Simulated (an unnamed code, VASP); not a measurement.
## GaHNCl (H-GaN-Cl chair bilayer, like faces together): VASP beside the unnamed code

Wanted: the spread between two codes on one cell, functional and k mesh. The cell is taken from a series of runs on this material, whose earlier steps may have relaxed or scaled it; both programs get it as it stands.

Main program and level: unnamed code; plane waves, with VASP 6.6.1 beside it; single point at PBE with D3(BJ).

## Step 1: The structure

The cell holds 8 atoms: 2 Cl, 2 N, 2 Ga and 2 H. Its edges and angles: a = 3.184 Å, b = 3.185 Å, c = 51.207 Å, α = 90.0°, β = 90.0°, γ = 120.0°. Vacuum lies along c.

Structure file:

```
Cl N Ga H
1.0
     3.18450    0.00000    0.00000
    -1.59225    2.75786    0.00000
     0.00000    0.00000   51.20667
Cl N Ga H
2 2 2 2
Direct
  0.66667 0.33333 0.40131
  0.00000 0.00000 0.59869
  0.66667 0.33333 0.43510
  0.00000 0.00000 0.56490
  0.33333 0.66667 0.44766
  0.66667 0.33333 0.55234
  0.33333 0.66667 0.47754
  0.66667 0.33333 0.52246
```

## Step 2: unnamed code: relaxation, PBE with D3(BJ)

The unnamed code runs on its default PAW (the set named soft_2) files.

This run makes the geometry at which the two programs are then compared.

input.yaml

```yaml
crystal:
  lattice:
    - [3.1845, 0.0, 0.0]
    - [-1.59225, 2.7578578984, 0.0]
    - [0.0, 0.0, 51.206666664]
  atoms:
    - { symbol: Cl, position: [0.6666666667, 0.3333333333, 0.401314933] }
    - { symbol: "N", position: [0.6666666667, 0.3333333333, 0.4350995964] }
    - { symbol: Ga, position: [0.3333333333, 0.6666666667, 0.4476630647] }
    - { symbol: H, position: [0.3333333333, 0.6666666667, 0.4775419867] }
    - { symbol: Cl, position: [0.0, 0.0, 0.598685067] }
    - { symbol: "N", position: [0.0, 0.0, 0.5649004036] }
    - { symbol: Ga, position: [0.6666666667, 0.3333333333, 0.5523369353] }
    - { symbol: H, position: [0.6666666667, 0.3333333333, 0.5224580133] }
  periodic: [true, true, false]
kpoints:
  mp_grid: { grid: [12, 12, 1] }
hamiltonian:
  xc: pbe
  dispersion: d3bj
scf:
  occupations: { method: fermi_dirac, width: 0.05 }
  convergence: { dr2_threshold: 1.0e-09 }
relax:
  f_tol: 0.004
  max_steps: 90
  cell: {}
output:
  write_potential: true
  write_density: true
  volumetric_format: npy
```

Launch:

```sh
> dft run input.yaml --threads 4 --pin off --max-ram 6144MiB --backend cpu --events-out ev --progress --plain --runs-dir out
```

Numbers of over 12 decimals in the logs are rounded to 6 here.

Output:

```text
Warning: relax.cell: scf.convergence.dr2_threshold = 1e-9 eV is looser than the 1.97883612882e-10 eV advised for a relaxation that steers and ends on the stress (1e-10 eV for each atom of the cell: 8, times the square of relax.cell.stress_2d_tol = 0.05 N/m over 20.1 Å (the atoms' height at the walk's start and 5 Å past either face), 2.487e-2 GPa, over a crystal's default 0.05). What an SCF threshold leaves in a stress goes as its square root, and in the free energy as the threshold itself, and one threshold admits the most on a small cell: [figures from the program's tests cut] Set scf.convergence.dr2_threshold to 1.97883612882e-10 eV or tighter. [rest of the remark cut]
Engine: dft, x86_64-unknown-linux-gnu
Pseudopotentials: kind: paw
Pseudopotential: Cl, paw, valence charge 7, recommended cutoff 420 eV (normal), Cl.paw
Pseudopotential: N, paw, valence charge 5, recommended cutoff 420 eV (normal), N.paw
Pseudopotential: Ga, paw, valence charge 13, recommended cutoff 420 eV (normal), Ga.paw
Pseudopotential: H, paw, valence charge 1, recommended cutoff 420 eV (normal), H.paw
Functional definition: PBE
  parameter kappa = 0.804
  parameter beta = 0.066725
  exchange = pbe_x(kappa = kappa, mu = beta*pi^2/3)
  correlation = pbe_c(beta = beta)
Crystal: 8 atoms, lattice volume = 449.717 Å³
Basis set: ecut = 420 eV, 8883 PW (Γ), exchange–correlation on 48×48×720 points (8 copies of the dense FFT grid, shifted against one another)
Bands: 34, of which v1, the nominal top of the filled ones, is band 26 counted from 1 (25 counted from 0)
Symmetry: 6 space group operations
Space group: P3m1 (ITA 156), of the structure as read, at distance tolerance 7.7e-5 Å
k-points: 19 of 144 (time reversal used)
Non-local potential: Cl, projectors of the file, l = 0: 2, l = 1: 2, l = 2: 2
Non-local potential: N, projectors of the file, l = 0: 2, l = 1: 2, l = 2: 1
Non-local potential: Ga, projectors of the file, l = 0: 2, l = 1: 2, l = 2: 3, l = 3: 1
Non-local potential: H, projectors of the file, l = 0: 2, l = 1: 1
PAW form: soft (Blöchl's): semilocal exchange-correlation on the pseudo side does not see the compensation charge
PAW one-centre angular grid: Cl, 110 points (default); XC on 64 Gauss nodes
PAW one-centre angular grid: N, 110 points (default); XC on 64 Gauss nodes
PAW one-centre angular grid: Ga, 590 points (default); XC on 64 Gauss nodes
PAW one-centre angular grid: H, 110 points (default); XC on 64 Gauss nodes
Initial density: superposition of atomic densities (neutral atoms: chi_scale 0, normalization atom), corrected by the library's trained network
Initial wavefunctions: pseudopotential atomic-orbital guess
Functional: x = pbe(κ = 0.804, μ = 0.219515), c = pbe(β = 0.066725)
SCF iter   1: F=—  HF=-10524.375283 eV  |F-HF|=—  |Δ(HF+E_count)|=         —  Δρ=1.83e-3  dr2=4.29e-2  ethr=1.77e-3  ⟨swp⟩=11.7  Hψ=4295  notcnv=0  defer=18
preconditioner: auto → Resta (q_TF=auto, 1.904 Å⁻¹)  ε∞=1.7  [insulator: Δε(μ)=1.589 eV  Ē_g=15.014 eV  σ=0.050 eV  W_gap=1.00  n_scr=30 (ndim 8)  ℏωp=12.6 eV  f_vac=0.734  D(μ)=0.00/eV (n_scr^D=0)  ε∞_Penn≈1.7  vacuum switching on, ρ_ref=1.6e-2 e/Å³]
SCF iter   2: F=—  HF=-10524.369038 eV  |F-HF|=—  |Δ(HF+E_count)|=   6.24e-3  Δρ=1.34e-3  dr2=1.05e-2  ethr=8.26e-5  ⟨swp⟩=3.1  Hψ=1462  notcnv=0  defer=52
SCF iter   3: F=—  HF=-10524.369004 eV  |F-HF|=—  |Δ(HF+E_count)|=   3.37e-5  Δρ=5.69e-4  dr2=4.60e-3  ethr=2.02e-5  ⟨swp⟩=2.9  Hψ=1097  notcnv=0  defer=52
SCF iter   4: F=—  HF=-10524.369023 eV  |F-HF|=—  |Δ(HF+E_count)|=   1.89e-5  Δρ=2.00e-4  dr2=3.72e-4  ethr=8.85e-6  ⟨swp⟩=2.7  Hψ=849  notcnv=0  defer=52
SCF iter   5: F=—  HF=-10524.369141 eV  |F-HF|=—  |Δ(HF+E_count)|=   1.18e-4  Δρ=1.08e-4  dr2=4.49e-5  ethr=7.16e-7  ⟨swp⟩=3.0  Hψ=1120  notcnv=0  defer=52
SCF iter   6: F=—  HF=-10524.369114 eV  |F-HF|=—  |Δ(HF+E_count)|=   2.67e-5  Δρ=3.53e-5  dr2=3.31e-6  ethr=8.63e-8  ⟨swp⟩=2.9  Hψ=1208  notcnv=0  defer=52
SCF iter   7: F=—  HF=-10524.369042 eV  |F-HF|=—  |Δ(HF+E_count)|=   7.22e-5  Δρ=7.87e-6  dr2=1.63e-7  ethr=6.37e-9  ⟨swp⟩=2.6  Hψ=1270  notcnv=0  defer=52
SCF iter   8: F=—  HF=-10524.369042 eV  |F-HF|=—  |Δ(HF+E_count)|=   6.75e-7  Δρ=2.45e-6  dr2=2.45e-8  ethr=3.14e-10  ⟨swp⟩=2.8  Hψ=1402  notcnv=0  defer=52
SCF iter   9: F=—  HF=-10524.369043 eV  |F-HF|=—  |Δ(HF+E_count)|=   2.56e-7  Δρ=1.18e-6  dr2=1.53e-8  ethr=4.71e-11  ⟨swp⟩=2.5  Hψ=1168  notcnv=0  defer=52
[...]
preconditioner: auto → Resta (q_TF=auto, 1.883 Å⁻¹)  ε∞=1.7  [insulator: Δε(μ)=1.392 eV  Ē_g=14.484 eV  σ=0.050 eV  W_gap=1.00  n_scr=30 (ndim 8)  ℏωp=12.2 eV  f_vac=0.745  D(μ)=0.00/eV (n_scr^D=0)  ε∞_Penn≈1.7  vacuum switching on, ρ_ref=1.5e-2 e/Å³]
SCF iter   2: F=—  HF=-10524.704803 eV  |F-HF|=—  |Δ(HF+E_count)|=   7.05e-4  Δρ=2.00e-5  dr2=5.40e-8  ethr=3.72e-10  ⟨swp⟩=3.9  Hψ=1949  notcnv=0
SCF iter   3: F=—  HF=-10524.705240 eV  |F-HF|=—  |Δ(HF+E_count)|=   4.37e-4  Δρ=4.15e-6  dr2=2.06e-8  ethr=1.04e-10  ⟨swp⟩=3.1  Hψ=1353  notcnv=0
SCF iter   4: F=—  HF=-10524.705291 eV  |F-HF|=—  |Δ(HF+E_count)|=   5.07e-5  Δρ=7.69e-7  dr2=5.88e-9  ethr=3.97e-11  ⟨swp⟩=2.9  Hψ=1216  notcnv=0
iter 5 met the thresholds in force, and the SCF goes on: an eigenvalue changes by 7.60 meV, over its tolerance of 1.07 meV (output.eigenvalues, Limitations)
SCF iter   5: F=-10524.705294 eV  HF=-10524.705294 eV  |F-HF|=4.49e-7  |Δ(HF+E_count)|=   2.79e-6  Δρ=2.53e-7  dr2=1.75e-10  ethr=1.92e-12  ⟨swp⟩=16.9  Hψ=5587  notcnv=0
iter 6 met the thresholds in force, and the SCF goes on: an eigenvalue changes by 3.59 meV, over its tolerance of 1.05 meV (output.eigenvalues, Limitations)
SCF iter   6: F=-10524.705294 eV  HF=-10524.705294 eV  |F-HF|=1.04e-7  |Δ(HF+E_count)|=   3.45e-7  Δρ=1.05e-7  dr2=4.88e-11  ethr=1.00e-12  ⟨swp⟩=8.7  Hψ=4340  notcnv=0
Mixer restart at iter 6: flushing history
SCF iter   7: F=-10524.705294 eV  HF=-10524.705294 eV  |F-HF|=1.95e-10  |Δ(HF+E_count)|=   1.04e-7  Δρ=7.45e-8  dr2=1.31e-10  ethr=1.00e-12  ⟨swp⟩=9.2  Hψ=4179  notcnv=0
SCF 10 converged in 7 iterations: F = -10524.705294 eV  dr2 = 1.31e-10
relax step  10: F+E_penalty+E_count = -10524.70529426 eV  Δ(F+E_penalty+E_count) = -4.802e-4 eV  max|allowed force component| = 3.374e-3 eV/Å  Δτ_max = 0.0000 Å  P = -0.003 N/m  Ω = 480.405 Å³  fix = [c, alpha, beta]  reactions: c -0.000 N/m  stress off target by 2.57e-3 N/m on what of the cell is left free  SCF on the basis re-selected at this cell (its energy is not comparable with the rows above)  (7 SCF iters)
basis re-selected at this cell: Δ(F+E_penalty+E_count) = -4.802e-4 eV, ΔP = +0.003 N/m vs the last step (what re-selecting the basis moved, of the pressure what is left beyond the Pulay correction that the steps carried, after the strain that the cell walked since its last selection, with what the two solves' SCF thresholds leave and, on support functions, any second-order correction that the steps lacked; it is no m [...]
WARN: The output density's exchange-correlation potential varies sharply where the density is thin. Do not read a vacuum level from v_tot or v_xc, or from such a field of the output density. On a cell that repeats whose density bears no net charge and no dipole along the vacuum's axis use v_es (v_loc + v_h of the components); under efield.dipole_correction with no amplitude use v_es + v_field, which holds any externa [...]
SCF converged after 7 iterations
an eigenvalue changed by more than its tolerance at an iteration that met the thresholds in force, so the SCF went on 2 times, its first undamped step at iteration 6: the last check found none over its tolerance
Free energy (F): -10524.705294 eV
Harris-Foulkes:  -10524.705294 eV  (|F-HF|=1.95e-10)
Internal energy: -10524.705294 eV  (E = F + TS)
E sigma→0 (E₀):  -10524.705294 eV
Entropy (-TS):   -0.000000 eV (-0.000 meV/atom)
Fermi energy:    -4.581336 eV
--- Per-component energies (eV) ---
  E_band       = -773.591582
  E_kinetic    = 836.662758
  E_local      = -239912.194827  (includes V_loc(G=0)·N_el)
  E_nonlocal   = 1005.641475
  E_hartree    = 119344.655127
  E_xc         = -486.476886
  E_vxc        = -530.734931  (∫ρ·V_xc dr)
  E_paw        = -5555.358053  (= ΣΔE_a)
  E_vpaw       = -862.270549  (= ΣTr[D̂ρ^β])
  E_aug_tail   = -0.002270  (compensation charges beyond the density's cutoff)
  E_ewald      = 114243.445845
  E_disp       = -1.078462  (pairwise vdW)
  E_smearing   = -0.000000  (= −TS)
  E_closure    = -0.000000  (closes the sum)
  Σ components = -10524.705294   (vs F -10524.705294, Δ=0.00e0)
--- Forces (eV/Å), atoms counted from 1 ---
  atom   1  Cl    -0.00000000    -0.00000000    -0.00102747
  atom   2  N     -0.00000000    -0.00000000    -0.00238194
  atom   3  Ga     0.00000000    -0.00000000     0.00000071
  atom   4  H      0.00000000    -0.00000000     0.00331466
  atom   5  Cl    -0.00000000    -0.00000000     0.00102500
  atom   6  N     -0.00000000    -0.00000000     0.00243155
  atom   7  Ga     0.00000000    -0.00000000     0.00001249
  atom   8  H     -0.00000000    -0.00000000    -0.00337392
  max |Σ_I F_I| component: 1.09e-6 eV/Å
--- 2D stress c σ (N/m, compression-positive) ---
       -0.002574       0.000000       0.000000
       -0.000000      -0.002574       0.000000
        0.000000       0.000000      -0.000000
  P = ½ c Tr σ = -0.0026 N/m
--- Band table (eV; the first three rows and the last of 19) ---
  k-point 0: bands = [... 22 lower, -5.3397, -5.3397, -5.3246, -5.3246, -3.9332, -3.2166, -2.2720, -2.2581, ... 4 higher]
  k-point 1: bands = [... 22 lower, -5.6163, -5.5679, -5.4014, -5.3862, -3.6715, -3.0290, -2.0940, -2.0717, ... 4 higher]
  k-point 2: bands = [... 22 lower, -6.2685, -6.1204, -5.5635, -5.5483, -3.2344, -2.8156, -1.6127, -1.4719, ... 4 higher]
  k-point 18: bands = [... 22 lower, -7.7692, -7.7554, -6.9174, -6.9068, -2.4528, -2.4514, -0.4584, -0.4576, ... 4 higher]
  the weakly bound empty levels are not read free of the cell's end (no_gap_told)
--- Relaxed structure (8 steps of the walk, 8 accepted, 2 SCFs on fresh bases) ---
  F+E_penalty+E_count = -10524.70529426 eV   max|allowed force component| = 3.374e-3 eV/Å   (the final SCF, on the basis selected at the relaxed cell)
  cell:  # Å, volume = 480.4048 Å³
    - [3.291358, 0.0, 0]
    - [-1.645679, 2.850399, 0]
    - [0, 0, 51.206666664]
  atoms:
    - { symbol: Cl, position: [0.666667, 0.333333, 0.405692] }
    - { symbol: N, position: [0.666667, 0.333333, 0.440616] }
    - { symbol: Ga, position: [0.333333, 0.666667, 0.453800] }
    - { symbol: H, position: [0.333333, 0.666667, 0.484208] }
    - { symbol: Cl, position: [1.7347234758152484e-17, -9.251858538489118e-17, 0.594310] }
    - { symbol: N, position: [1.7347234758152484e-17, -9.251858538489118e-17, 0.559379] }
    - { symbol: Ga, position: [0.666667, 0.333333, 0.546200] }
    - { symbol: H, position: [0.666667, 0.333333, 0.515795] }
```

Wall time 36 s (4 threads of AMD EPYC 9R45 (Zen 5), shared host); peak memory 0.98 GiB.

(Part 1 of 2 ends here.)

[Lines on the potential files, build, host, timing and source positions are cut from VASP's logs without a mark.]

[Logs are printed without paths, hosts, clocks, repeated set-up lines and the standing remarks that a program may print on its own settings, such as how far it seeks lower states.]

[Hosts, paths, dates, database ids (printed as entryN), source tags and the programs' standing remarks are cut or masked in the printed files.]
